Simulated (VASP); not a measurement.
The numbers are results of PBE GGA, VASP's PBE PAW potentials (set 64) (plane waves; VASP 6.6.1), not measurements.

A VASP calculation is set up with these files.

KPOINTS:
```
Automatic mesh
0
Gamma
8 8 1
0 0 0
```

### INCAR
```
# general
SYSTEM   =  Ni3Al(100) slab
PREC     =  Normal
ENCUT    =  400
LREAL    =  .FALSE.
LASPH    =  .TRUE.

# electronic loop
EDIFF    =  1E-6
NELM     =  100
NELMIN   =  4
ALGO     =  Normal
LMAXMIX  =  4

# smearing
ISMEAR   =  1
SIGMA    =  0.1

# functional
GGA      =  PE

# spin
ISPIN    =  2
MAGMOM   =  9*0.5 3*0.0

# output
LWAVE    =  .FALSE.
LCHARG   =  .FALSE.
LORBIT   =  11
LVHAR    =  .TRUE.

# other
LDIPOL   =  .TRUE.
IDIPOL   =  3
DIPOL    =  0.5 0.5 0.5
```

File POSCAR:
```
Ni3Al(100) slab
1.0
  3.5669017113   0.0000000000   0.0000000000
  0.0000000000   3.5669017113   0.0000000000
  0.0000000000   0.0000000000  25.6876871143
Ni Al
9 3
direct
  0.0000000000   0.5000000000   0.3286794950
  0.5000000000   0.0000000000   0.3286794950
  0.5000000000   0.5000000000   0.3949425262
  0.0000000000   0.5000000000   0.4649080907
  0.5000000000   0.0000000000   0.4649080907
  0.5000000000   0.5000000000   0.5347135271
  1.0000000000   0.5000000000   0.6043174778
  0.5000000000   0.0000000000   0.6043174778
  0.5000000000   0.5000000000   0.6715454806
  1.0000000000   0.0000000000   0.3956810830
  1.0000000000   0.0000000000   0.5351767254
  1.0000000000   0.0000000000   0.6721305306
```

POTCAR, in this order: Ni Al (PBE.64 set). Program: vasp_std. Read from the step before: WAVECAR.

The resulting files:

### OSZICAR
```
       N       E                     dE             d eps       ncg     rms          rms(c)
DAV:   1    -0.625032506667E+02   -0.62503E+02   -0.71731E-01  7039   0.104E+01    0.592E+00
DAV:   2    -0.104001709741E+03   -0.41498E+02   -0.54725E+01  6406   0.197E+02    0.612E+01
DAV:   3    -0.674407962594E+02    0.36561E+02   -0.56914E+01  6508   0.824E+01    0.272E+01
DAV:   4    -0.625003675179E+02    0.49404E+01   -0.13944E+01  5865   0.532E+01    0.922E+00
DAV:   5    -0.623096906193E+02    0.19068E+00   -0.30509E+00  5471   0.241E+01    0.472E+00
DAV:   6    -0.623377358940E+02   -0.28045E-01   -0.73025E-01  4204   0.113E+01    0.367E+00
DAV:   7    -0.623237725718E+02    0.13963E-01   -0.15111E-01  4233   0.732E+00    0.253E+00
DAV:   8    -0.623121028991E+02    0.11670E-01   -0.67828E-02  4467   0.489E+00    0.154E+00
DAV:   9    -0.623157071960E+02   -0.36043E-02   -0.39129E-02  5961   0.294E+00    0.722E-01
DAV:  10    -0.623143103972E+02    0.13968E-02   -0.15315E-02  4945   0.253E+00    0.524E-01
DAV:  11    -0.623129917999E+02    0.13186E-02   -0.10129E-02  5142   0.153E+00    0.642E-01
DAV:  12    -0.623129372762E+02    0.54524E-04   -0.20992E-03  3914   0.479E-01    0.470E-01
DAV:  13    -0.623130954155E+02   -0.15814E-03   -0.44905E-04  5724   0.229E-01    0.331E-01
DAV:  14    -0.623138762720E+02   -0.78086E-03   -0.33830E-04  4503   0.227E-01    0.312E-01
DAV:  15    -0.623144039775E+02   -0.52771E-03   -0.28608E-04  5087   0.220E-01    0.203E-01
DAV:  16    -0.623145979868E+02   -0.19401E-03   -0.10736E-04  4813   0.944E-02    0.151E-01
DAV:  17    -0.623147761366E+02   -0.17815E-03   -0.35952E-05  3895   0.598E-02    0.123E-01
DAV:  18    -0.623149212390E+02   -0.14510E-03   -0.55318E-05  4575   0.644E-02    0.856E-02
DAV:  19    -0.623146130428E+02    0.30820E-03   -0.80182E-05  4542   0.934E-02    0.353E-02
DAV:  20    -0.623145159436E+02    0.97099E-04   -0.20134E-05  3914   0.327E-02    0.282E-02
DAV:  21    -0.623144455792E+02    0.70364E-04   -0.23234E-06  2929   0.151E-02    0.277E-02
DAV:  22    -0.623146710232E+02   -0.22544E-03   -0.82774E-06  3254   0.198E-02    0.271E-02
DAV:  23    -0.623148030089E+02   -0.13199E-03   -0.42532E-06  3099   0.124E-02    0.215E-02
DAV:  24    -0.623148943152E+02   -0.91306E-04   -0.27339E-06  2889   0.109E-02    0.156E-02
DAV:  25    -0.623149776795E+02   -0.83364E-04   -0.36154E-06  2833   0.174E-02    0.455E-03
DAV:  26    -0.623150235439E+02   -0.45864E-04   -0.24962E-06  2966   0.748E-03    0.282E-03
DAV:  27    -0.623150506436E+02   -0.27100E-04   -0.17054E-06  2671   0.990E-03    0.338E-03
DAV:  28    -0.623150544359E+02   -0.37922E-05   -0.50405E-07  2413   0.794E-03    0.188E-03
DAV:  29    -0.623150562880E+02   -0.18522E-05   -0.52898E-07  2465   0.261E-03    0.201E-03
DAV:  30    -0.623150562191E+02    0.68938E-07   -0.90721E-08  2330   0.148E-03
   1 F= -.62315056E+02 E0= -.62314915E+02  d E =-.422337E-03  mag=     1.9507
```

File OUTCAR:
```
------------------------ aborting loop because EDIFF is reached ----------------------------------------
  FORCE on cell =-STRESS in cart. coord.  units (eV):
  Direction    XX          YY          ZZ          XY          YZ          ZX
  --------------------------------------------------------------------------------------
  Total       -3.4020627     -3.4020627     -0.7866994      0.0000000      0.0000000      0.0000000
  in kB      -16.6780631    -16.6780631     -3.8566670      0.0000000      0.0000000      0.0000000
  external PRESSURE =     -12.4042644 kB  Pullay stress =       0.0000000 kB
  volume of cell :      326.82
      direct lattice vectors                 reciprocal lattice vectors
     3.566901711  0.000000000  0.000000000     0.280355356  0.000000000  0.000000000
     0.000000000  3.566901711  0.000000000     0.000000000  0.280355356  0.000000000
     0.000000000  0.000000000 25.687687114     0.000000000  0.000000000  0.038929157
 POSITION                                       TOTAL-FORCE (eV/Angst)
 -----------------------------------------------------------------------------------
      0.00000      1.78345      8.44302        -0.000000      0.000000     -0.004860
      1.78345      0.00000      8.44302         0.000000      0.000000     -0.004860
      1.78345      1.78345     10.14516         0.000000      0.000000      0.026734
      0.00000      1.78345     11.94241         0.000000      0.000000      0.013521
      1.78345      0.00000     11.94241         0.000000      0.000000      0.013521
      1.78345      1.78345     13.73555         0.000000      0.000000      0.003342
      0.00000      1.78345     15.52352         0.000000     -0.000000     -0.019260
      1.78345      0.00000     15.52352         0.000000      0.000000     -0.019260
      1.78345      1.78345     17.25045         0.000000      0.000000     -0.001658
      0.00000      0.00000     10.16413        -0.000000     -0.000000      0.020716
      0.00000      0.00000     13.74745         0.000000      0.000000     -0.009909
      0.00000      0.00000     17.26548         0.000000     -0.000000     -0.018027
 -----------------------------------------------------------------------------------
    total drift:                                0.000000      0.000000      0.011641
  FREE ENERGIE OF THE ION-ELECTRON SYSTEM (eV)
  ---------------------------------------------------
  free  energy   TOTEN  =       -62.3150562191 eV

  energy  without entropy=      -62.3146338817  energy(sigma->0) =      -62.31491544

 total charge

# of ion       s       p       d       tot
------------------------------------------
    1        0.475   0.339   8.382   9.196
    2        0.475   0.339   8.382   9.196
    3        0.501   0.519   8.373   9.392
    4        0.487   0.507   8.372   9.367
    5        0.487   0.507   8.372   9.367
    6        0.487   0.510   8.375   9.372
    7        0.492   0.521   8.389   9.402
    8        0.492   0.521   8.389   9.402
    9        0.449   0.370   8.443   9.263
   10        0.403   0.400   0.000   0.803
   11        0.407   0.390   0.000   0.797
   12        0.438   0.345   0.000   0.783
--------------------------------------------------
tot          5.596   5.267  75.477  86.340

 magnetization (x)

# of ion       s       p       d       tot
------------------------------------------
    1       -0.001  -0.004   0.384   0.379
    2       -0.001  -0.004   0.384   0.379
    3       -0.003  -0.011   0.356   0.342
    4       -0.004  -0.012   0.292   0.276
    5       -0.004  -0.012   0.292   0.276
    6       -0.003  -0.010   0.223   0.210
    7       -0.002  -0.007   0.122   0.113
    8       -0.002  -0.007   0.122   0.113
    9       -0.003  -0.004   0.011   0.005
   10       -0.001  -0.010   0.000  -0.010
   11       -0.001  -0.006   0.000  -0.008
   12       -0.001  -0.004   0.000  -0.005
--------------------------------------------------
tot         -0.027  -0.092   2.188   2.069
```
(Selected blocks of OUTCAR.)

The cell is a thin slab with vacuum, built from Ni3Al (L1_2): (100) face.
